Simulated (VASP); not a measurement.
Relaxed, unreconstructed slabs of Ni₃Si (L1_2). The (100) slab ends in a pure Ni layer on one side and a mixed Ni–Si layer on the other, so its surface energy is the mean of the two terminations. Method: PBEsol GGA, VASP's PBE PAW potentials (set 64) (plane waves; VASP).

Slab and bulk use different k-meshes, so the surface energy is good to a few per cent at best.

Q: Order the faces (100) [12 atoms], (111) [20 atoms] by surface energy, lowest first.

A: (111) [20 atoms] (2.25 J/m²), (100) [12 atoms] (2.76 J/m²)

Q: And what are their work functions?

A: (100) [12 atoms] 4.37 eV on the mixed Ni–Si side and 5.04 eV on the pure Ni side, (111) [20 atoms] 5.09 eV.

Runs of the series that failed, ran out of time, didn't relax or are held back are left out, and each face is given by its thickest slab.

The cell is a thin slab with vacuum, built from Ni3Si (L1_2).
